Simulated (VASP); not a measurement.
Computed with B3LYP hybrid, VASP's PBE PAW potentials (set 64) (plane waves; VASP 6.6.1).

VASP ran on this input.

KPOINTS_OPT:
```
named points and PBE's band edges
10
Reciprocal
  0.000000   0.000000   0.000000 1 ! GAMMA
  0.500000   0.000000   0.500000 1 ! X
  0.500000   0.500000   0.500000 1 ! L
  0.500000   0.250000   0.750000 1 ! W
  0.375000   0.375000   0.750000 1 ! K
  0.625000   0.250000   0.625000 1 ! U
  0.035710   0.000000   0.035710 1 ! near an edge
  0.357140   0.000000   0.357140 1 ! near an edge
  0.321430   0.000000   0.321430 1 ! near an edge
  0.392860   0.000000   0.392860 1 ! near an edge
```

File KPOINTS:
```
Automatic
0
gamma
 10 10 10
```

INCAR:
```
SYSTEM = C
PREC = Accurate; ENCUT = 520; LREAL = .False.
LASPH = .True.; ISYM = 3
EDIFF = 1E-6; NELM = 60; ALGO = Normal
ISMEAR = 0; SIGMA = 0.05
GGA = B3; AGGAC = 0.81; AGGAX = 0.72
ALDAC = 0.19; LHFCALC = .True.; AEXX = 0.2
HFRCUT = -1; PRECFOCK = Fast
ISIF = 2
LWAVE = .False.; LCHARG = .False.
```

**POSCAR**
```
C
2.5268060
  0.0000000000   0.7071067740   0.7071067740
  0.7071067740   0.0000000000   0.7071067740
  0.7071067740   0.7071067740   0.0000000000
C
2
Direct
  0.0000000000   0.0000000000   0.0000000000
  0.2500000000   0.2500000000   0.2500000000
```

POTCAR, in this order: C (PBE.64 set). Program: vasp_std. Read from the step before: WAVECAR.

Question: Predict the energy per atom (σ→0), pressure, band gap (over the mesh, the named points and PBE's band edges).

Answer: 
```
Quantity                                                                      Value
---------------------------------------------------------------  ------------------
energy per atom (σ→0)                                            -971.5 kJ/mol-atom
band gap (over the mesh, the named points and PBE's band edges)             5.96 eV
pressure                                                                  -1.16 GPa
```

**OSZICAR**
```
...
DAV:   3    -0.201386197556E+02    0.12270E-02   -0.81023E-04   848   0.238E-01    0.144E-01
DAV:   4    -0.201382905687E+02    0.32919E-03   -0.39902E-04   848   0.160E-01    0.764E-02
DAV:   5    -0.201382151134E+02    0.75455E-04   -0.11305E-04   808   0.843E-02    0.419E-02
DAV:   6    -0.201381981493E+02    0.16964E-04   -0.27559E-05   848   0.413E-02    0.239E-02
DAV:   7    -0.201381944078E+02    0.37415E-05   -0.65210E-06   792   0.202E-02    0.140E-02
DAV:   8    -0.201381936296E+02    0.77824E-06   -0.15300E-06   632   0.991E-03
   1 F= -.20138194E+02 E0= -.20138194E+02  d E =-.218491E-11
       N       E                     dE             ncg
```

The compound is C in the diamond structure. The cell was relaxed first with PBE, not with B3LYP, so some pressure remains.
